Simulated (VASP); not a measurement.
All values below come from r2SCAN meta-GGA, VASP's PBE PAW potentials (set 64) (plane waves; VASP).

A VASP calculation is set up with these files.

File POSCAR:
```
FePt
1.0
  5.4644934704   0.0000000000   0.0000000000
  0.0000000000   2.7322467352   0.0000000000
  0.0000000000   0.0000000000   3.7257440175
Fe Pt
2 2
Cart
  0.0000000000   2.7322467352   3.7257440175
  2.7322467352   2.7322467352   3.7257440175
  1.3661233676   1.3661233676   1.8628720087
  4.0983701028   1.3661233676   1.8628720087
```

**KPOINTS**
```
Automatic mesh
0
Gamma
7 14 10
0 0 0
```

**INCAR**
```
ALGO=Normal
EDIFF=1E-6
ENCUT=400
ISIF=2
ISMEAR=0
ISPIN=2
LASPH=.TRUE.
LCHARG=.FALSE.
LMAXMIX=6
LMIXTAU=.TRUE.
LORBIT=11
LREAL=.FALSE.
LWAVE=.FALSE.
MAGMOM=3.3 -3.3 2*0.0
METAGGA=R2SCAN
NELM=100
PREC=Accurate
SIGMA=0.05
SYSTEM=FePt
```

POTCAR, in this order: Fe Pt (PBE.64 set). Program: vasp_std.

What VASP printed:

File OUTCAR:
```
 ion  position               nearest neighbor table
   1  0.000  0.000  0.000-   3 2.68   4 2.68   3 2.68   4 2.68   3 2.68   4 2.68   3 2.68   4 2.68
                             2 2.73   2 2.73
   2  0.500  0.000  0.000-   3 2.68   4 2.68   3 2.68   4 2.68   3 2.68   4 2.68   3 2.68   4 2.68
                             1 2.73   1 2.73
   3  0.250  0.500  0.500-   1 2.68   2 2.68   1 2.68   2 2.68   1 2.68   2 2.68   1 2.68   2 2.68
                             4 2.73   4 2.73
   4  0.750  0.500  0.500-   1 2.68   2 2.68   1 2.68   2 2.68   1 2.68   2 2.68   1 2.68   2 2.68
                             3 2.73   3 2.73
  LATTYP: Found a simple orthorhombic cell.
 ALAT       =     2.7322467352
 B/A-ratio  =     1.3636191671
 C/A-ratio  =     2.0000000000
 Subroutine PRICEL returns following result:
  LATTYP: Found a simple tetragonal cell.
 ALAT       =     2.7322467352
 C/A-ratio  =     1.3636191671
 Subroutine GETGRP returns: Found  8 space group operations
The static configuration has the point symmetry D_2h.
The dynamic configuration has the point symmetry D_2h.
The overall configuration has the point symmetry D_2h.
 Subroutine INISYM returns: Found  8 space group operations
 Subroutine IBZKPT returns following result:
 Found    192 irreducible k-points:

 Following reciprocal coordinates:
            Coordinates               Weight
  0.000000  0.000000  0.000000      1.000000
  0.142857  0.000000  0.000000      2.000000
  0.285714  0.000000  0.000000      2.000000
  0.428571  0.000000  0.000000      2.000000
  0.000000  0.071429  0.000000      2.000000
  0.142857  0.071429  0.000000      4.000000
  0.285714  0.071429  0.000000      4.000000
  0.428571  0.071429  0.000000      4.000000
  0.000000  0.142857  0.000000      2.000000
  0.142857  0.142857  0.000000      4.000000
  0.285714  0.142857  0.000000      4.000000
  0.428571  0.142857  0.000000      4.000000
  0.000000  0.214286  0.000000      2.000000
  0.142857  0.214286  0.000000      4.000000
  0.285714  0.214286  0.000000      4.000000
  0.428571  0.214286  0.000000      4.000000
  0.000000  0.285714  0.000000      2.000000
  0.142857  0.285714  0.000000      4.000000
  0.285714  0.285714  0.000000      4.000000
  0.428571  0.285714  0.000000      4.000000
  0.000000  0.357143  0.000000      2.000000
  0.142857  0.357143  0.000000      4.000000
  0.285714  0.357143  0.000000      4.000000
  0.428571  0.357143  0.000000      4.000000
  0.000000  0.428571  0.000000      2.000000
  0.142857  0.428571  0.000000      4.000000
  0.285714  0.428571  0.000000      4.000000
  0.428571  0.428571  0.000000      4.000000
  0.000000  0.500000  0.000000      1.000000
  0.142857  0.500000  0.000000      2.000000
  0.285714  0.500000  0.000000      2.000000
  0.428571  0.500000  0.000000      2.000000
  0.000000  0.000000  0.100000      2.000000
  0.142857  0.000000  0.100000      4.000000
  0.285714  0.000000  0.100000      4.000000
  0.428571  0.000000  0.100000      4.000000
  0.000000  0.071429  0.100000      4.000000
  0.142857  0.071429  0.100000      8.000000
  0.285714  0.071429  0.100000      8.000000
  0.428571  0.071429  0.100000      8.000000
   k-points           NKPTS =    192   k-points in BZ     NKDIM =    192   number of bands    NBANDS=     22
   number of dos      NEDOS =    301   number of ions     NIONS =      4
   total plane-waves  NPLWV =  15552
   dimension x,y,z NGX =    36 NGY =   18 NGZ =   24
   dimension x,y,z NGXF=    72 NGYF=   36 NGZF=   48
   ions per type =               2   2
   PREC   = accura    normal or accurate (medium, high low for compatibility)
   ISTART =      0    job   : 0-new  1-cont  2-samecut
...
```

**OSZICAR**
```
       N       E                     dE             d eps       ncg     rms          rms(c)
DAV:   1     0.160855650391E+03    0.16086E+03   -0.14998E+04 17016   0.159E+03
DAV:   2    -0.109765443836E+03   -0.27062E+03   -0.26093E+03 17250   0.377E+02
DAV:   3    -0.141891738981E+03   -0.32126E+02   -0.30502E+02 26540   0.125E+02
DAV:   4    -0.143618988327E+03   -0.17272E+01   -0.16228E+01 22892   0.302E+01
DAV:   5    -0.143670134780E+03   -0.51146E-01   -0.47097E-01 21004   0.416E+00    0.253E+01
DAV:   6    -0.141157742620E+03    0.25124E+01   -0.86039E+01 26072   0.169E+02    0.430E+01
DAV:   7    -0.133000733679E+03    0.81570E+01   -0.63640E+01 26808   0.140E+02    0.124E+01
DAV:   8    -0.132486538250E+03    0.51420E+00   -0.34088E+00 24034   0.215E+01    0.534E+00
DAV:   9    -0.132976021138E+03   -0.48948E+00   -0.20130E+00 23000   0.142E+01    0.414E+00
DAV:  10    -0.132924033159E+03    0.51988E-01   -0.63968E-01 26880   0.120E+01    0.174E+00
DAV:  11    -0.132965200862E+03   -0.41168E-01   -0.14430E-01 27242   0.473E+00    0.102E+00
DAV:  12    -0.132968216227E+03   -0.30154E-02   -0.13236E-02 25792   0.190E+00    0.291E-01
DAV:  13    -0.132971896621E+03   -0.36804E-02   -0.21173E-03 26924   0.473E-01    0.169E-01
DAV:  14    -0.132972132868E+03   -0.23625E-03   -0.18131E-03 20776   0.869E-01    0.431E-02
DAV:  15    -0.132972157592E+03   -0.24724E-04   -0.20622E-04 26540   0.164E-01    0.350E-02
DAV:  16    -0.132972183163E+03   -0.25571E-04   -0.69322E-05 23172   0.137E-01    0.157E-02
DAV:  17    -0.132972195373E+03   -0.12210E-04   -0.19497E-05 24900   0.527E-02    0.824E-03
DAV:  18    -0.132972195367E+03    0.61314E-08   -0.26767E-06 14100   0.257E-02
   1 F= -.13297220E+03 E0= -.13297042E+03  d E =-.354337E-02  mag=    -0.0000
```

OUTCAR:
```
------------------------ aborting loop because EDIFF is reached ----------------------------------------
  FORCE on cell =-STRESS in cart. coord.  units (eV):
  Direction    XX          YY          ZZ          XY          YZ          ZX
  --------------------------------------------------------------------------------------
  Total        1.4845731     -0.8164470     -1.1945679      0.0000000      0.0000000      0.0000000
  in kB       42.7591771    -23.5155824    -34.4063484      0.0000000      0.0000000      0.0000000
  external PRESSURE =      -5.0542512 kB  Pullay stress =       0.0000000 kB
  volume of cell :       55.63
      direct lattice vectors                 reciprocal lattice vectors
     5.464493470  0.000000000  0.000000000     0.182999578  0.000000000  0.000000000
     0.000000000  2.732246735  0.000000000     0.000000000  0.365999156  0.000000000
     0.000000000  0.000000000  3.725744017     0.000000000  0.000000000  0.268402766
 POSITION                                       TOTAL-FORCE (eV/Angst)
 -----------------------------------------------------------------------------------
      0.00000      0.00000      0.00000        -0.000000     -0.000000      0.000000
      2.73225      0.00000      0.00000        -0.000000     -0.000000     -0.000000
      1.36612      1.36612      1.86287         0.000000      0.000000      0.000000
      4.09837      1.36612      1.86287         0.000000     -0.000000     -0.000000
 -----------------------------------------------------------------------------------
    total drift:                                0.000000     -0.000000     -0.000000
  FREE ENERGIE OF THE ION-ELECTRON SYSTEM (eV)
  ---------------------------------------------------
  free  energy   TOTEN  =      -132.9721953671 eV

  energy  without entropy=     -132.9686519964  energy(sigma->0) =     -132.97042368

 total charge

# of ion       s       p       d       tot
------------------------------------------
    1        0.420   0.480   6.031   6.931
    2        0.420   0.480   6.031   6.931
    3        0.725   0.671   8.052   9.449
    4        0.725   0.671   8.052   9.449
--------------------------------------------------
tot          2.290   2.302  28.167  32.759

 magnetization (x)

# of ion       s       p       d       tot
------------------------------------------
    1        0.039   0.019   3.209   3.267
    2       -0.039  -0.019  -3.209  -3.267
    3        0.000   0.000   0.000   0.000
    4        0.000   0.000   0.000   0.000
--------------------------------------------------
tot          0.000   0.000   0.000   0.000
```
(Selected blocks of OUTCAR.)

The compound is FePt in the L1_0 structure, a ferromagnet in nature. This run instead sets an antiferromagnetic order, with Fe moments alternating along the doubled axis. The tetragonal cell was relaxed beforehand but not for this order, so stress remains.
